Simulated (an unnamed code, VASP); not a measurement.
# GeSe2 in two plane-wave programs

One calculation is typed for both programs; each brings its own data sets. How far apart do they land? The cell is taken from a series of runs on this material, whose earlier steps may have relaxed, scaled, displaced or heated it; both programs get it as it stands.

Method: plane waves, with VASP 6.6.1 beside it; PBE, in the unnamed code.

## 1. Set-up

The cell holds 3 atoms: 1 Ge and 2 Se. Cell: a = 3.711 Å, b = 3.579 Å, c = 30.460 Å, α = 90.0°, β = 90.0°, γ = 121.2°. Vacuum lies along c.

Coordinates:

```xyz
3
Lattice="3.7108 0.0000 0.0000 -1.8554 3.0606 0.0000 0.0000 0.0000 30.4600" Properties=species:S:1:pos:R:3
Ge    0.0000    2.0398   10.0000
Se    1.8554    1.0205   11.6734
Se    1.8554    1.0205    8.3266
```

## 2. VASP: zone-centre phonons, PBE

Second derivatives magnify differences that forces hide, and they need a tight electronic threshold.

Lines of VASP's logs that name or quote its potential files are left out.

Input file INCAR:

```
SYSTEM = GeSe2
PREC = Accurate
ENCUT = 500
EDIFF = 1E-08
NELM = 120
ISMEAR = 1
SIGMA = 0.2
LREAL = .FALSE.
ALGO = Normal
GGA = PE
NBANDS = 19
LORBIT = 11
LWAVE = .FALSE.
LCHARG = .FALSE.
ISIF = 2
IBRION = 8
LASPH = .TRUE.
GGA_COMPAT = .FALSE.
NELMDL = -8
KPAR = 2
```

Input file POSCAR:

```
GeSe2
1.0
    3.7108395442      0.0000000000      0.0000000000
   -1.8554197721      3.0606488711      0.0000000000
    0.0000000000      0.0000000000     30.4600000000
Ge Se
1 2
Direct
    0.3332332865      0.6664665731      0.3282994091
    0.6667166900      0.3334333802      0.3832357435
    0.6667166900      0.3334333802      0.2733630748
```

Input file KPOINTS:

```
Automatic mesh
0
Gamma
15 15 1
0 0 0
```

PAW data sets: Ge_d and Se (PBE family, release 64).

The run is started by

```
$ mpirun -np 2 vasp_std
```

Numbers of over 12 decimals in the logs are rounded to 6 here.

What it wrote:

```text
[banner, memory and clock lines left out]
running    2 mpi-ranks, on    1 nodes
 distrk:  each k-point on    1 cores,    2 groups
 distr:  one band on    1 cores,    1 groups

 POSCAR found type information on POSCAR GeSe
 POSCAR found :  2 types and       3 ions
 LDA part: xc-table for (Slater+PW92), standard interpolation
 POSCAR, INCAR and KPOINTS ok, starting setup
 FFT: planning ... GRIDC
 FFT: planning ... GRID_SOFT
 FFT: planning ... GRID
 WAVECAR not read
 entering main loop
       N       E                     dE             d eps       ncg     rms          rms(c)
DAV:   1     0.177175796274E+03    0.17718E+03   -0.10670E+04  2736   0.116E+03
DAV:   2     0.125526635399E+02   -0.16462E+03   -0.16039E+03  3260   0.225E+02
DAV:   3    -0.103448044777E+02   -0.22897E+02   -0.22723E+02  3223   0.102E+02
DAV:   4    -0.111125268224E+02   -0.76772E+00   -0.76403E+00  3259   0.238E+01
DAV:   5    -0.111441450943E+02   -0.31618E-01   -0.31616E-01  3612   0.454E+00
DAV:   6    -0.111444415386E+02   -0.29644E-03   -0.29644E-03  3417   0.399E-01
DAV:   7    -0.111444621435E+02   -0.20605E-04   -0.20605E-04  3745   0.995E-02
DAV:   8    -0.111444624651E+02   -0.32154E-06   -0.32150E-06  3459   0.102E-02    0.407E+00
DAV:   9    -0.109946479698E+02    0.14981E+00   -0.36667E-01  3510   0.610E+00    0.254E+00
DAV:  10    -0.109780373290E+02    0.16611E-01   -0.11722E-01  2566   0.174E+00    0.358E-01
DAV:  11    -0.109782262757E+02   -0.18895E-03   -0.86037E-03  2926   0.754E-01    0.185E-01
DAV:  12    -0.109783192482E+02   -0.92972E-04   -0.73807E-04  2792   0.176E-01    0.684E-02
DAV:  13    -0.109783842274E+02   -0.64979E-04   -0.24322E-04  3014   0.101E-01    0.254E-02
DAV:  14    -0.109784276081E+02   -0.43381E-04   -0.47902E-05  2564   0.511E-02    0.104E-02
[...]
DAV:  21    -0.109784949277E+02   -0.74484E-06   -0.46225E-09  2757   0.477E-04    0.128E-04
DAV:  22    -0.109784958281E+02   -0.90041E-06   -0.69760E-09  2424   0.388E-04    0.794E-05
DAV:  23    -0.109784961213E+02   -0.29322E-06    0.76600E-11  2615   0.304E-04    0.734E-05
DAV:  24    -0.109784963505E+02   -0.22922E-06   -0.29609E-09  2411   0.196E-04    0.524E-05
DAV:  25    -0.109784964113E+02   -0.60791E-07    0.16743E-09  2327   0.129E-04    0.281E-05
DAV:  26    -0.109784964878E+02   -0.76439E-07    0.12104E-09  2091   0.919E-05    0.200E-05
DAV:  27    -0.109784964978E+02   -0.10081E-07    0.18567E-09  2136   0.534E-05    0.955E-06
DAV:  28    -0.109784965032E+02   -0.53460E-08    0.18854E-09  2005   0.378E-05
   1 F= -.10978497E+02 E0= -.10981334E+02  d E =0.851369E-02
 Linear response reoptimize wavefunctions to high precision
DAV:   1    -0.109784965041E+02   -0.86629E-09    0.19071E-09  1903   0.252E-05
DAV:   2    -0.109784965041E+02   -0.36380E-11    0.19108E-09  1630   0.162E-05
DAV:   3    -0.109784965041E+02   -0.14552E-10    0.19080E-09  1426   0.123E-05
 Linear response DOF=           6
 Linear response progress:
  Degree of freedom:   1/  6
       N       E                     dE             d eps       ncg     rms          rms(c)
RMM:   1    -0.184070137485E+00   -0.18407E+00    0.63894E+00  4866   0.531E+01
RMM:   2    -0.190030076831E+00   -0.59599E-02   -0.10460E-02  8003   0.744E-01    0.522E-02
RMM:   3    -0.189957114036E+00    0.72963E-04   -0.65789E-04  8344   0.222E-01    0.321E-02
RMM:   4    -0.189678276516E+00    0.27884E-03   -0.84967E-05  8513   0.942E-02    0.354E-03
RMM:   5    -0.189679831058E+00   -0.15545E-05   -0.13010E-05  9086   0.362E-02    0.183E-03
RMM:   6    -0.189691300899E+00   -0.11470E-04   -0.27869E-06  9226   0.143E-02    0.581E-04
RMM:   7    -0.189695061467E+00   -0.37606E-05   -0.68989E-07  9236   0.533E-03    0.235E-04
RMM:   8    -0.189695861437E+00   -0.79997E-06   -0.37046E-07  9190   0.240E-03    0.417E-05
RMM:   9    -0.189696205332E+00   -0.34390E-06   -0.23437E-07  9500   0.994E-04    0.257E-05
RMM:  10    -0.189696335118E+00   -0.12979E-06   -0.17485E-07  9360   0.477E-04    0.691E-06
RMM:  11    -0.189696433135E+00   -0.98017E-07   -0.13431E-07  9780   0.229E-04    0.471E-06
RMM:  12    -0.189696503369E+00   -0.70234E-07   -0.77491E-08  9791   0.120E-04    0.189E-06
RMM:  13    -0.189696480679E+00    0.22689E-07   -0.54526E-08  9230   0.656E-05    0.182E-06
RMM:  14    -0.189696495203E+00   -0.14524E-07   -0.38799E-08  9155   0.384E-05    0.109E-06
RMM:  15    -0.189696499347E+00   -0.41443E-08   -0.26168E-08  7385   0.234E-05    0.112E-06
 first order change of Fermi-energy   0.25696E-04
 force on displaced ion       1 direction 1 :  -2.217   0.001   0.000
 Linear response progress:
  Degree of freedom:   2/  6
       N       E                     dE             d eps       ncg     rms          rms(c)
RMM:   1    -0.183592780153E+00   -0.18359E+00    0.64533E+00  2754   0.530E+01
RMM:   2    -0.189566613330E+00   -0.59738E-02   -0.10348E-02  4532   0.745E-01    0.529E-02
RMM:   3    -0.189496934362E+00    0.69679E-04   -0.65116E-04  4735   0.220E-01    0.324E-02
RMM:   4    -0.189217919707E+00    0.27901E-03   -0.86278E-05  4903   0.931E-02    0.355E-03
RMM:   5    -0.189217613488E+00    0.30622E-06   -0.15078E-05  5255   0.363E-02    0.179E-03
RMM:   6    -0.189228814475E+00   -0.11201E-04   -0.24903E-06  5291   0.142E-02    0.663E-04
RMM:   7    -0.189234071851E+00   -0.52574E-05   -0.52073E-07  5269   0.536E-03    0.239E-04
[...]
RMM:  14    -0.189235220716E+00    0.55020E-07   -0.12860E-08  4987   0.614E-05    0.203E-06
RMM:  15    -0.189235202282E+00    0.18434E-07   -0.87275E-09  5209   0.426E-05    0.148E-06
RMM:  16    -0.189235207171E+00   -0.48891E-08   -0.68733E-09  5354   0.299E-05    0.132E-06
 first order change of Fermi-energy   0.11813E+00
 force on displaced ion       1 direction 2 :   0.000  -2.958   0.000
 Linear response progress:
  Degree of freedom:   3/  6
       N       E                     dE             d eps       ncg     rms          rms(c)
RMM:   1    -0.208650273814E+00   -0.20865E+00    0.63308E+00  2763   0.545E+01
RMM:   2    -0.214384992612E+00   -0.57347E-02   -0.11797E-02  4479   0.758E-01    0.986E-02
RMM:   3    -0.214117146606E+00    0.26785E-03   -0.89413E-04  4799   0.253E-01    0.737E-02
RMM:   4    -0.213920382845E+00    0.19676E-03   -0.23040E-04  4925   0.111E-01    0.400E-02
RMM:   5    -0.213679017324E+00    0.24137E-03   -0.70197E-05  4985   0.687E-02    0.871E-03
RMM:   6    -0.213692742452E+00   -0.13725E-04   -0.11684E-05  5415   0.231E-02    0.365E-03
RMM:   7    -0.213727114086E+00   -0.34372E-04   -0.26334E-06  5233   0.908E-03    0.975E-04
RMM:   8    -0.213727607361E+00   -0.49328E-06   -0.10890E-06  5170   0.431E-03    0.412E-04
RMM:   9    -0.213730759167E+00   -0.31518E-05   -0.53296E-07  5295   0.212E-03    0.125E-04
RMM:  10    -0.213731577501E+00   -0.81833E-06   -0.11242E-07  5269   0.115E-03    0.654E-05
RMM:  11    -0.213731924318E+00   -0.34682E-06    0.97737E-08  5213   0.725E-04    0.467E-05
RMM:  12    -0.213731625727E+00    0.29859E-06    0.50952E-08  5310   0.453E-04    0.174E-05
RMM:  13    -0.213731726854E+00   -0.10113E-06   -0.25188E-08  5545   0.242E-04    0.119E-05
RMM:  14    -0.213731773950E+00   -0.47096E-07   -0.59061E-08  5270   0.194E-04    0.798E-06
RMM:  15    -0.213731771983E+00    0.19665E-08    0.43226E-09  5572   0.111E-04    0.547E-06
 first order change of Fermi-energy   0.28933E-03
 force on displaced ion       1 direction 3 :   0.000   0.026  -5.249
 Linear response progress:
  Degree of freedom:   4/  6
       N       E                     dE             d eps       ncg     rms          rms(c)
RMM:   1    -0.757715539156E-01   -0.75772E-01    0.49043E-02  9617   0.127E+00
RMM:   2    -0.757241576077E-01    0.47396E-04   -0.38024E-03  7535   0.320E-01    0.925E-02
RMM:   3    -0.759430381759E-01   -0.21888E-03   -0.16079E-04  7800   0.708E-02    0.480E-02
RMM:   4    -0.762562128773E-01   -0.31317E-03   -0.56755E-05  8496   0.428E-02    0.705E-03
RMM:   5    -0.762634823861E-01   -0.72695E-05   -0.22371E-06  8782   0.930E-03    0.194E-03
RMM:   6    -0.762642386164E-01   -0.75623E-06   -0.71167E-08  8771   0.238E-03    0.109E-03
RMM:   7    -0.762665222598E-01   -0.22836E-05   -0.26472E-07  8738   0.992E-04    0.666E-04
RMM:   8    -0.762708377731E-01   -0.43155E-05   -0.19850E-07  8709   0.685E-04    0.995E-05
RMM:   9    -0.762713798112E-01   -0.54204E-06    0.43648E-08  9019   0.181E-04    0.412E-05
RMM:  10    -0.762712247372E-01    0.15507E-06    0.32908E-08  8793   0.823E-05    0.110E-05
RMM:  11    -0.762712851232E-01   -0.60386E-07   -0.12426E-08  9458   0.236E-05    0.596E-06
RMM:  12    -0.762713437321E-01   -0.58609E-07    0.75012E-09  8573   0.115E-05    0.807E-07
RMM:  13    -0.762713419691E-01    0.17630E-08    0.16507E-08  7835   0.269E-06    0.396E-07
 first order change of Fermi-energy   0.10116E-04
 force on displaced ion       2 direction 1 :   1.084   0.006   0.000
 Linear response progress:
  Degree of freedom:   5/  6
       N       E                     dE             d eps       ncg     rms          rms(c)
RMM:   1    -0.748700487494E-01   -0.74870E-01    0.45710E-02  5449   0.127E+00
RMM:   2    -0.746331542860E-01    0.23689E-03   -0.37858E-03  4257   0.325E-01    0.922E-02
RMM:   3    -0.748659894297E-01   -0.23284E-03   -0.16902E-04  4429   0.744E-02    0.482E-02
RMM:   4    -0.751711871675E-01   -0.30520E-03   -0.60283E-05  4899   0.430E-02    0.157E-02
RMM:   5    -0.751874872193E-01   -0.16300E-04   -0.10791E-05  4844   0.126E-02    0.532E-03
RMM:   6    -0.751890070205E-01   -0.15198E-05   -0.95766E-07  4914   0.621E-03    0.118E-03
RMM:   7    -0.751915048127E-01   -0.24978E-05   -0.24473E-07  5022   0.150E-03    0.512E-04
RMM:   8    -0.751966205586E-01   -0.51157E-05   -0.69142E-08  4851   0.790E-04    0.887E-05
RMM:   9    -0.751969853935E-01   -0.36483E-06   -0.35689E-08  4952   0.252E-04    0.371E-05
RMM:  10    -0.751969231653E-01    0.62228E-07   -0.54254E-09  5033   0.114E-04    0.124E-05
RMM:  11    -0.751969590468E-01   -0.35882E-07    0.41885E-08  5090   0.400E-05    0.842E-06
RMM:  12    -0.751970434892E-01   -0.84442E-07   -0.21525E-08  5050   0.437E-05    0.436E-06
RMM:  13    -0.751970367966E-01    0.66926E-08   -0.65431E-09  5169   0.252E-05    0.346E-06
 first order change of Fermi-energy  -0.58847E-01
 force on displaced ion       2 direction 2 :  -0.000   0.782  -0.296
 Linear response progress:
  Degree of freedom:   6/  6
       N       E                     dE             d eps       ncg     rms          rms(c)
RMM:   1    -0.120051056588E+00   -0.12005E+00    0.58156E-02  5093   0.145E+00
RMM:   2    -0.118239829494E+00    0.18112E-02   -0.58353E-03  4538   0.350E-01    0.888E-02
RMM:   3    -0.118215902931E+00    0.23927E-04   -0.18288E-04  4723   0.723E-02    0.523E-02
RMM:   4    -0.118211376992E+00    0.45259E-05   -0.94286E-05  4650   0.374E-02    0.364E-02
RMM:   5    -0.118200901362E+00    0.10476E-04   -0.21099E-05  4860   0.224E-02    0.789E-03
RMM:   6    -0.118219604534E+00   -0.18703E-04   -0.96291E-07  4609   0.756E-03    0.292E-03
RMM:   7    -0.118225005140E+00   -0.54006E-05   -0.28934E-07  4900   0.341E-03    0.523E-04
RMM:   8    -0.118224017630E+00    0.98751E-06   -0.21294E-08  4638   0.151E-03    0.309E-04
RMM:   9    -0.118224564467E+00   -0.54684E-06   -0.50937E-08  5028   0.101E-03    0.153E-04
RMM:  10    -0.118226064609E+00   -0.15001E-05   -0.49966E-09  4716   0.611E-04    0.968E-05
RMM:  11    -0.118227170745E+00   -0.11061E-05    0.54997E-08  5142   0.429E-04    0.632E-05
RMM:  12    -0.118227527861E+00   -0.35712E-06    0.16248E-07  4852   0.249E-04    0.270E-05
RMM:  13    -0.118227578789E+00   -0.50929E-07   -0.28426E-08  5236   0.145E-04    0.188E-05
RMM:  14    -0.118227570121E+00    0.86683E-08    0.51250E-08  5259   0.808E-05    0.824E-06
 first order change of Fermi-energy  -0.26844E-01
 force on displaced ion       2 direction 3 :  -0.000  -0.307  -6.289
 Linear response finished
```

Hardware: 2 MPI ranks of AMD EPYC 9R45 (Zen 5), shared host.

From OUTCAR (step 2):

```text
ion  position               nearest neighbor table
   1  0.333  0.666  0.328-   3 2.64   2 2.64   3 2.70   3 2.70   2 2.70   2 2.70
   2  0.667  0.333  0.383-   1 2.64   1 2.70   1 2.70
   3  0.667  0.333  0.273-   1 2.64   1 2.70   1 2.70

  LATTYP: Found a base centered orthorhombic cell.
 ALAT       =     3.7108395442
 B/A-ratio  =     1.6495721977
 C/A-ratio  =     8.2083850938

 Subroutine GETGRP returns: Found  4 space group operations
 (whereof  2 operations were pure point group operations)

The static configuration has the point symmetry C_1h.
 The point group associated with its full space group is C_2v.

 Found     64 irreducible k-points:

   k-points           NKPTS =     64   k-points in BZ     NKDIM =     64   number of bands    NBANDS=     19

   dimension x,y,z NGX =    28 NGY =   28 NGZ =  224
   dimension x,y,z NGXF=    56 NGYF=   56 NGZF=  448

   ENCUT  =  500.0 eV  36.75 Ry    6.06 a.u.   6.77  6.53 55.54*2*pi/ulx,y,z

   NELECT =      26.0000    total number of electrons

 k-points in reciprocal lattice and weights: Automatic mesh
   0.00000000  0.00000000  0.00000000       0.004
   0.06666667  0.00000000  0.00000000       0.018
   0.13333333  0.00000000  0.00000000       0.018
   0.20000000  0.00000000  0.00000000       0.018
   0.26666667  0.00000000  0.00000000       0.018
   0.33333333  0.00000000  0.00000000       0.018
   0.40000000  0.00000000  0.00000000       0.018
   0.46666667  0.00000000  0.00000000       0.018
   0.00000000  0.06666667  0.00000000       0.009
[...]
0.00000000  0.46666667  0.00000000       0.009
   0.06666667  0.46666667  0.00000000       0.009

 average (electrostatic) potential at core
       1 -83.3807       2 -61.8495       3 -61.8495

  Total       -1.9359933     -0.7395514      0.0303767      0.0000000      0.0000000      0.0000000
  in kB       -8.9660021     -3.4250220      0.1406812      0.0000000      0.0000000      0.0000000
  external PRESSURE =      -4.0834476 kB  Pullay stress =       0.0000000 kB

  energy-cutoff  :      500.00
  volume of cell :      345.95
      direct lattice vectors                 reciprocal lattice vectors
     3.710839544  0.000000000  0.000000000     0.269480798  0.163364052  0.000000000
    -1.855419772  3.060648871  0.000000000     0.000000000  0.326728103  0.000000000
     0.000000000  0.000000000 30.460000000     0.000000000  0.000000000  0.032829941

 POSITION                                       TOTAL-FORCE (eV/Angst)
 -----------------------------------------------------------------------------------
     -0.00000      2.03982     10.00000         0.000000     -0.001988      0.000000
      1.85542      1.02052     11.67336        -0.000000      0.000994      0.014074
      1.85542      1.02052      8.32664        -0.000000      0.000994     -0.014074
 -----------------------------------------------------------------------------------
    total drift:                                0.000003     -0.000765     -0.000169

 Eigenvectors and eigenvalues of the dynamical matrix
 ----------------------------------------------------

   1 f  =    5.567449 THz    34.981311 2PiTHz  185.710094 cm-1    23.025107 meV
             X         Y         Z           dx          dy          dz
     -0.000000  2.039820 10.000000     0.000000    0.095235    0.000000
      1.855420  1.020522 11.673361    -0.000000   -0.045721   -0.702406
      1.855420  1.020522  8.326639    -0.000000   -0.045721    0.702406

   2 f  =    5.087319 THz    31.964568 2PiTHz  169.694695 cm-1    21.039451 meV
             X         Y         Z           dx          dy          dz
     -0.000000  2.039820 10.000000     0.000000   -0.000000    0.826436
      1.855420  1.020522 11.673361    -0.000000   -0.028118   -0.397129
      1.855420  1.020522  8.326639    -0.000000    0.028118   -0.397129

   3 f  =    3.786060 THz    23.788514 2PiTHz  126.289356 cm-1    15.657878 meV
             X         Y         Z           dx          dy          dz
     -0.000000  2.039820 10.000000     0.000000   -0.821558   -0.000000
      1.855420  1.020522 11.673361    -0.000000    0.394837   -0.081396
      1.855420  1.020522  8.326639    -0.000000    0.394837    0.081396

   4 f  =    3.294461 THz    20.699712 2PiTHz  109.891406 cm-1    13.624792 meV
             X         Y         Z           dx          dy          dz
     -0.000000  2.039820 10.000000    -0.829124   -0.000000    0.000000
      1.855420  1.020522 11.673361     0.395319   -0.000000   -0.000000
      1.855420  1.020522  8.326639     0.395319   -0.000000    0.000000

   5 f/i=    0.004001 THz     0.025137 2PiTHz    0.133448 cm-1     0.016545 meV
             X         Y         Z           dx          dy          dz
     -0.000000  2.039820 10.000000    -0.000000    0.000000    0.562104
      1.855420  1.020522 11.673361    -0.000000    0.000737    0.584824
      1.855420  1.020522  8.326639    -0.000000   -0.000737    0.584824

   6 f/i=    0.004101 THz     0.025767 2PiTHz    0.136794 cm-1     0.016960 meV
             X         Y         Z           dx          dy          dz
     -0.000000  2.039820 10.000000    -0.000000    0.562115   -0.000000
      1.855420  1.020522 11.673361    -0.000000    0.584819    0.000040
      1.855420  1.020522  8.326639    -0.000000    0.584819   -0.000040

   7 f/i=    0.008577 THz     0.053894 2PiTHz    0.286115 cm-1     0.035474 meV
             X         Y         Z           dx          dy          dz
     -0.000000  2.039820 10.000000     0.559065    0.000000    0.000000
      1.855420  1.020522 11.673361     0.586279    0.000000    0.000000
      1.855420  1.020522  8.326639     0.586279    0.000000    0.000000

   8 f/i=    3.081145 THz    19.359404 2PiTHz  102.775930 cm-1    12.742586 meV
             X         Y         Z           dx          dy          dz
     -0.000000  2.039820 10.000000    -0.000000    0.000000    0.032303
      1.855420  1.020522 11.673361     0.000000    0.706547   -0.016414
      1.855420  1.020522  8.326639    -0.000000   -0.706547   -0.016414

   9 f/i=    3.178437 THz    19.970708 2PiTHz  106.021240 cm-1    13.144953 meV
             X         Y         Z           dx          dy          dz
     -0.000000  2.039820 10.000000     0.000000    0.000000   -0.000000
      1.855420  1.020522 11.673361    -0.707107    0.000000    0.000000
      1.855420  1.020522  8.326639     0.707107   -0.000000    0.000000

 ELASTIC MODULI CONTR FROM IONIC RELAXATION (kBar)
 Direction    XX          YY          ZZ          XY          YZ          ZX
 --------------------------------------------------------------------------------
 XX          -4.1573     -6.0117    -31.2608      0.0000      0.0000      0.0000
 YY          -6.0117     -8.8323    -43.4755      0.0000      0.0000      0.0000
 ZZ         -31.2608    -43.4755   -256.6072      0.0000      0.0000      0.0000
 XY           0.0000      0.0000      0.0000     -0.6613     -0.0000      0.0000
 YZ           0.0000      0.0000      0.0000     -0.0000     -0.2843      0.0000
 ZX           0.0000      0.0000      0.0000      0.0000      0.0000      0.0000
 --------------------------------------------------------------------------------
```

(Continued in part 2 of 2.)

[Lines on the potential files, build, host, timing and source positions are cut from VASP's logs without a mark.]

[Logs are printed without paths, hosts, clocks, repeated set-up lines and the standing remarks that a program may print on its own settings, such as how far it seeks lower states.]

[Hosts, paths, dates, database ids (printed as entryN), source tags and the programs' standing remarks are cut or masked in the printed files.]

[VASP runs that did not converge can be left out without a line of their own.]
